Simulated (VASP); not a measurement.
Computed with PBE GGA, VASP's PBE PAW potentials (set 64) (plane waves; VASP).

Input for VASP

### INCAR
```
ALGO  =  Normal
EDIFF  =  1E-6
ENCUT  =  400
GGA  =  PE
ISIF  =  2
ISMEAR  =  0
LASPH  =  T
LCHARG  =  F
LREAL  =  F
LWAVE  =  F
NELM  =  100
PREC  =  Accurate
SIGMA  =  0.05
SYSTEM  =  Mg2Si
```

**POSCAR**
```
Mg2Si
1
    0.0000000000     3.0961320000     3.2403470000
    3.1311120000     0.0000000000     3.2403470000
    3.1311120000     3.0961320000     0.0000000000
Mg Si
2 1
Direct
  0.2500000000   0.2500000000   0.2500000000
  0.7500000000   0.7500000000   0.7500000000
 -0.0120330000   0.0120330000   0.0120330000
```

**KPOINTS**
```
Automatic mesh
0
Gamma
6 6 6
0 0 0
```

POTCAR, in this order: Mg Si (PBE.64 set). Program: vasp_std.

Q: What will the output report for the number of irreducible k-points (NKPTS), number of bands (NBANDS), largest plane-wave count, number of space-group operations, FFT grid (NGX, NGY, NGZ)?

A: 
The number of irreducible k-points (NKPTS) comes out as 46 and the number of bands (NBANDS) is 8. The largest plane-wave count is 1154. The number of space-group operations comes out as 4 and the FFT grid (NGX, NGY, NGZ) is 30 × 30 × 30.

The compound is Mg2Si in the antifluorite structure. The cell was not relaxed at this level, atoms are displaced from their ideal sites.
